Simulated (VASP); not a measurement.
# Cd2SeO (P-4m2) in VASP: notebook

The runs below take Cd2SeO through single point, with PBE.

All numbers are computed with VASP 6.6.1; they aren't measurements. Logs are shortened: lines on timing, memory, paths and dates and some standing lists are left out, and cuts for length are marked.

## Step 1: The cell of the first run

It takes space group P-4m2 (No. 115, tetragonal). Conventional cell: a = 4.017 Å, b = 4.017 Å, c = 5.361 Å, α = 90.00°, β = 90.00°, γ = 90.00°. O (site symmetry -4m2) has 4 Cd at 2.25 Å within 3.0 Å. Cd (site symmetry 2mm) has 2 O at 2.25 Å and 2 Se at 2.62 Å within 3.0 Å. Within 3.5 Å of Se (site symmetry -4m2) lie 4 Cd at 2.62 Å.

## Step 2: Single point, PBE

File INCAR:

```
  PREC = Accurate
  ENCUT = 600
  EDIFF = 1E-6
  ISMEAR = -1
  SIGMA = 0.02
  LREAL = F
  LASPH = T
  NELM = 120
  ALGO = Normal
  ISIF = 2
  LWAVE = F
  LCHARG = F
  GGA = PE
  ISYM = 0
  NBANDS = 26
  GGA_COMPAT = F
```

File KPOINTS:

```
regular mesh
0
Gamma
  4 4 4
```

File POSCAR:

```
Cd2SeO
1.0
    4.0169407250      0.0000000000      0.0000000000
    0.0000000000      4.0169407250      0.0000000000
    0.0000000000      0.0000000000      5.3610941230
O Cd Se
1 2 1
Direct
    0.0000000000      0.0000000000      0.0000000000
    0.0000000000      0.5000000000      0.8125683485
    0.5000000000      0.0000000000      0.1874316515
    0.5000000000      0.5000000000      0.5000000000
```

Potentials or basis: VASP PAW PBE potentials, release 64 (O, Cd, Se).

The run is started by

```
$ cat potpaw_PBE.64/O/POTCAR potpaw_PBE.64/Cd/POTCAR potpaw_PBE.64/Se/POTCAR > POTCAR
$ mpirun -np 1 vasp_std > vasp.out
```

OUTCAR:

```text
PREC = Accurate
   ENCUT = 600
   EDIFF = 1E-6
   ISMEAR = -1
   LREAL = F
   LASPH = T
   NELM = 120
   ISIF = 2
   GGA = PE
   ISYM = 0

 ion  position               nearest neighbor table
   1  0.000  0.000  0.000-   2 2.25   3 2.25   2 2.25   3 2.25
   2  0.000  0.500  0.813-   1 2.25   1 2.25   4 2.62   4 2.62   3 3.48   3 3.48   3 3.48   3 3.48

   3  0.500  0.000  0.187-   1 2.25   1 2.25   4 2.62   4 2.62   2 3.48   2 3.48   2 3.48   2 3.48

   4  0.500  0.500  0.500-   2 2.62   3 2.62   3 2.62   2 2.62

IMPORTANT INFORMATION: All symmetrisations will be switched off!
NOSYMM: (Re-)initialisation of all symmetry stuff for point group C_1.

----------------------------------------------------------------------------------------

                                     Primitive cell

  volume of cell :      86.5056

  direct lattice vectors                    reciprocal lattice vectors
     4.016940725  0.000000000  0.000000000     0.248945670  0.000000000  0.000000000
     0.000000000  4.016940725  0.000000000     0.000000000  0.248945670  0.000000000
     0.000000000  0.000000000  5.361094123     0.000000000  0.000000000  0.186529088

  length of vectors
     4.016940725  4.016940725  5.361094123     0.248945670  0.248945670  0.186529088

  position of ions in fractional coordinates (direct lattice)
     0.000000000  0.000000000  0.000000000
     0.000000000  0.500000000  0.812568349
     0.500000000  0.000000000  0.187431651
     0.500000000  0.500000000  0.500000000

  ion indices of the primitive-cell ions
   primitive index   ion index
                 1           1
                 2           2
                 3           3
                 4           4

----------------------------------------------------------------------------------------

 KPOINTS: regular mesh

Automatic generation of k-mesh.
 Grid dimensions read from file:
 generate k-points for:    4    4    4

 Generating k-lattice:

  Cartesian coordinates                     Fractional coordinates (reciprocal lattice)
     0.062236417  0.000000000  0.000000000     0.250000000  0.000000000  0.000000000
     0.000000000  0.062236417  0.000000000     0.000000000  0.250000000  0.000000000
     0.000000000  0.000000000  0.046632272     0.000000000  0.000000000  0.250000000

  Length of vectors
     0.062236417  0.062236417  0.046632272

  Shift w.r.t. Gamma in fractional coordinates (k-lattice)
     0.000000000  0.000000000  0.000000000

 Subroutine IBZKPT returns following result:
 ===========================================

 Found     36 irreducible k-points:

 Following reciprocal coordinates:
            Coordinates               Weight
  0.000000  0.000000  0.000000      1.000000
  0.250000  0.000000  0.000000      2.000000
  0.000000  0.250000  0.000000      2.000000
  0.500000  0.000000  0.000000      1.000000
  0.000000  0.500000  0.000000      1.000000
  0.250000  0.250000  0.000000      2.000000
[... 16 lines left out ...]
 -0.250000  0.500000  0.250000      2.000000
  0.500000 -0.250000  0.250000      2.000000
 [... further k-points ...]
   k-points           NKPTS =     36   k-points in BZ     NKDIM =     36   number of bands    NBANDS=     26
   number of dos      NEDOS =    301   number of ions     NIONS =      4
   total plane-waves  NPLWV =  49152
   dimension x,y,z NGX =    32 NGY =   32 NGZ =   48
   dimension x,y,z NGXF=    64 NGYF=   64 NGZF=   96
   ions per type =               1   2   1
   NGX,Y,Z   is equivalent  to a cutoff of  13.24, 13.24, 14.88 a.u.
   NGXF,Y,Z  is equivalent  to a cutoff of  26.49, 26.49, 29.77 a.u.
 SYSTEM =  unknown system
   PREC   = accura    normal or accurate (medium, high low for compatibility)
   ISTART =      0    job   : 0-new  1-cont  2-samecut
   ICHARG =      2    charge: 1-file 2-atom 10-const
   ISPIN  =      1    spin polarized calculation?
   LNONCOLLINEAR =      F non collinear calculations
   LSORBIT =      F    spin-orbit coupling
   LASPH  =      T    aspherical Exc in radial PAW
   ENCUT  =  600.0 eV  44.10 Ry    6.64 a.u.   8.02  8.02 10.71*2*pi/ulx,y,z
   NELM   =    120;   NELMIN=  2; NELMDL= -5     # of ELM steps
   EDIFF  = 0.1E-05   stopping-criterion for ELM
   LREAL  =      F    real-space projection
   EDIFFG = 0.1E-04   stopping-criterion for IOM
   NSW    =      0    number of steps for IOM
   IBRION =     -1    ionic relax: 0-MD 1-quasi-New 2-CG
   NFREE  =      0    steps in history (QN), initial steepest desc. (CG)
   ISIF   =      2    stress and relaxation
   ISYM   =      0    0-nonsym 1-usesym 2-fastsym
   POTIM  = 0.5000    time-step for ionic-motion
   TEBEG  =    0.0;   TEEND  =   0.0 temperature during run
   PSTRESS=    0.0 pullay stress
   NELECT =      36.0000    total number of electrons
   NUPDOWN=      -1.0000    fix difference up-down
   EMIN   =  10.00;   EMAX   =-10.00  energy-range for DOS
   EFERMI =   0.00;   METHOD = LEGACY
   ISMEAR =    -1;   SIGMA  =   0.02  broadening in eV -4-tet -1-fermi 0-gaus
   EFERMI_NEDOS =   21; number of points for ismear=-14 and -15
   IALGO  =     38    algorithm
   IMIX   =      4    mixing-type and parameters
     AMIX     =   0.40;   BMIX     =  1.00
     AMIX_MAG =   1.60;   BMIX_MAG =  1.00
  volume/ion in A,a.u.               =      21.63       145.94
  Fermi-wavevector in a.u.,A,eV,Ry     =   1.222252  2.309722 20.325757  1.493901
  Thomas-Fermi vector in A             =   2.357406
   LORBIT       =      0    0 simple, 1 ext, 2 COOP (PROOUT), +10 PAW based schemes
   GGA     = PE    functional components
   LHFCALC =     F    Hartree Fock is set to
   AEXX    =    0.0000 exact exchange contribution
   IVDW    =     0    specifies the selected vdW correction
   LEPSILON=     F    determine dielectric tensor
   LRPA    =     F    only Hartree local field effects (RPA)
 non-spin polarized calculation
  energy-cutoff  :      600.00
  volume of cell :       86.51
 maximum number of plane-waves:      2920
   NGX = 17   NGY = 17   NGZ = 21

 number of electron      36.0000005 magnetization

 Free energy of the ion-electron system (eV)
  ---------------------------------------------------
  ext. energy  EPLUGINS =         0.00000000
  ---------------------------------------------------
  free energy    TOTEN  =       -12.77195904 eV

  energy without entropy =      -12.77035364  energy(sigma->0) =      -12.77115634

 E-fermi :   1.0341     XC(G=0):  -9.5498

 val. band max:        1.0229120705   @ k =   0.0000   0.0000   0.0000
 cond. band min:       2.2278636043   @ k =   0.0000   0.0000   0.2500
 fundamental gap:      1.2049515338
 Fermi energy:         1.0341188926

 k-point     1 :       0.0000    0.0000    0.0000
  band No.  band energies     occupation
      1     -15.9720      2.00000
      2     -11.2998      2.00000
      3      -6.7451      2.00000
      4      -6.7451      2.00000
      5      -6.6106      2.00000
      6      -6.5853      2.00000
[... 18 lines left out ...]
     25      10.4214      0.00000
     26      11.0268      0.00000

 k-point     2 :       0.2500    0.0000    0.0000
  band No.  band energies     occupation
      1     -15.9297      2.00000
      2     -11.1975      2.00000
      3      -6.7140      2.00000
      4      -6.7063      2.00000
      5      -6.5968      2.00000
      6      -6.4484      2.00000
[... 18 lines left out ...]
     25      10.6047      0.00000
     26      10.8201      0.00000

 k-point     3 :       0.0000    0.2500    0.0000
  band No.  band energies     occupation
      1     -15.9297      2.00000
      2     -11.1975      2.00000
      3      -6.7140      2.00000
      4      -6.7063      2.00000
      5      -6.5968      2.00000
      6      -6.4484      2.00000
[... 18 lines left out ...]
     25      10.6047      0.00000
     26      10.8201      0.00000

 k-point     4 :       0.5000    0.0000    0.0000
  band No.  band energies     occupation
      1     -15.8870      2.00000
      2     -11.0897      2.00000
      3      -6.7187      2.00000
      4      -6.6718      2.00000
      5      -6.5402      2.00000
      6      -6.3586      2.00000
[... 18 lines left out ...]
     25       9.9181      0.00000
     26      10.7567      0.00000

 k-point     5 :       0.0000    0.5000    0.0000
  band No.  band energies     occupation
      1     -15.8870      2.00000
      2     -11.0897      2.00000
      3      -6.7187      2.00000
      4      -6.6718      2.00000
      5      -6.5402      2.00000
      6      -6.3586      2.00000
[... 18 lines left out ...]
     25       9.9181      0.00000
     26      10.7567      0.00000

 k-point     6 :       0.2500    0.2500    0.0000
  band No.  band energies     occupation
      1     -15.8889      2.00000
      2     -11.0981      2.00000
      3      -6.6389      2.00000
      4      -6.6361      2.00000
      5      -6.5837      2.00000
      6      -6.5204      2.00000
[... 427 lines left out ...]
 k-point    21 :       0.2500   -0.2500    0.2500
  band No.  band energies     occupation
      1     -15.8877      2.00000
      2     -11.0889      2.00000
      3      -6.6587      2.00000
      4      -6.6314      2.00000
      5      -6.5904      2.00000
      6      -6.4723      2.00000
[... 18 lines left out ...]
     25      10.1698      0.00000
     26      11.2580      0.00000

 k-point    22 :       0.5000    0.2500    0.2500
  band No.  band energies     occupation
      1     -15.8475      2.00000
      2     -10.9948      2.00000
      3      -6.6563      2.00000
      4      -6.6390      2.00000
      5      -6.5404      2.00000
      6      -6.3351      2.00000
[... 18 lines left out ...]
     25      10.9712      0.00000
     26      11.3312      0.00000

 k-point    23 :      -0.2500    0.5000    0.2500
  band No.  band energies     occupation
      1     -15.8475      2.00000
      2     -10.9948      2.00000
      3      -6.6563      2.00000
      4      -6.6390      2.00000
      5      -6.5404      2.00000
      6      -6.3351      2.00000
[... 18 lines left out ...]
     25      10.9712      0.00000
     26      11.3314      0.00000

 k-point    24 :       0.5000   -0.2500    0.2500
  band No.  band energies     occupation
      1     -15.8475      2.00000
      2     -10.9948      2.00000
      3      -6.6563      2.00000
      4      -6.6390      2.00000
      5      -6.5404      2.00000
      6      -6.3351      2.00000
[... 18 lines left out ...]
     25      10.9712      0.00000
     26      11.3321      0.00000

 [... further k-points ...]

------------------------ aborting loop because EDIFF is reached ----------------------------------------

  FORCE on cell =-STRESS in cart. coord.  units (eV):
  Direction    XX          YY          ZZ          XY          YZ          ZX
  --------------------------------------------------------------------------------------
  -------------------------------------------------------------------------------------
  Total        1.6675753      1.6675735      1.4743687     -0.0000007      0.0000009      0.0000008
  in kB       30.8852960     30.8852621     27.3069011     -0.0000136      0.0000161      0.0000140
  external PRESSURE =      29.6924864 kB  Pullay stress =       0.0000000 kB

 VOLUME and BASIS-vectors are now :
 -----------------------------------------------------------------------------
  energy-cutoff  :      600.00
  volume of cell :       86.51
      direct lattice vectors                 reciprocal lattice vectors
     4.016940725  0.000000000  0.000000000     0.248945670  0.000000000  0.000000000
     0.000000000  4.016940725  0.000000000     0.000000000  0.248945670  0.000000000
     0.000000000  0.000000000  5.361094123     0.000000000  0.000000000  0.186529088

 POSITION                                       TOTAL-FORCE (eV/Angst)
 -----------------------------------------------------------------------------------
      0.00000      0.00000      0.00000         0.000004     -0.000001     -0.000003
      0.00000      2.00847      4.35626        -0.000002     -0.000000     -0.109060
      2.00847      0.00000      1.00484        -0.000001      0.000000      0.109060
      2.00847      2.00847      2.68055        -0.000001      0.000001      0.000003
 -----------------------------------------------------------------------------------
    total drift:                                0.000007      0.000001      0.000000

  FREE ENERGIE OF THE ION-ELECTRON SYSTEM (eV)
  ---------------------------------------------------
  free  energy   TOTEN  =       -12.7719590411 eV

  energy  without entropy=      -12.7703536444  energy(sigma->0) =      -12.77115634
```

Wall time 78 s (1 thread of AMD EPYC (Zen 3), shared host); peak memory 0.24 GiB.

Results:

```
Free energy            : -12.7720 eV
Pressure               : 3.0 GPa
Largest force          : 0.109 eV/Å
Band gap on the k mesh : zero (filled and empty bands touch)
```

Forces on the atoms (eV/Å):
```
O    0.000  0.000  0.000
Cd   0.000  0.000 -0.109
Cd   0.000  0.000  0.109
Se   0.000  0.000  0.000
```

Stress tensor (GPa, compression positive):
```
3.09 0.00 0.00
0.00 3.09 0.00
0.00 0.00 2.73
```

Levels at points of the mesh, in eV from the Fermi level:
```
           k point  band 14  band 15  band 16  band 17  band 18  band 19  band 20  band 21  band 22  band 23
(0.00, 0.00, 0.00)    -2.32    -2.32    -0.51    -0.27    -0.01    -0.01     4.20     4.93     8.28     8.28
(0.50, 0.00, 0.00)    -3.53    -2.01    -1.75    -1.72    -0.15     3.12     3.61     5.55     5.84     8.17
(0.00, 0.50, 0.00)    -3.53    -2.01    -1.75    -1.72    -0.15     3.12     3.61     5.55     5.84     8.17
(0.50, 0.50, 0.00)    -3.92    -2.18    -1.71    -1.71    -1.42     2.79     3.92     5.08     5.08     6.92
(0.00, 0.00, 0.50)    -1.97    -1.97    -1.70    -0.31    -0.31     2.65     3.60     5.52     6.22     7.25
(0.50, 0.00, 0.50)    -3.97    -1.71    -0.89    -0.86    -0.07     1.62     4.28     5.46     7.45     8.25
(0.00, 0.50, 0.50)    -3.97    -1.71    -0.89    -0.86    -0.07     1.62     4.28     5.46     7.45     8.25
(0.50, 0.50, 0.50)    -3.84    -2.60    -2.33    -2.10    -2.10     4.53     4.53     5.23     6.24     7.29
```

Caveat: the k points lie up to 0.39 Å⁻¹ apart; semilocal functionals underestimate gaps, and a narrow one can read as zero.

[end of part 1 of 2]

The gap in the log of VASP goes by the Fermi energy; the results here count the filled bands.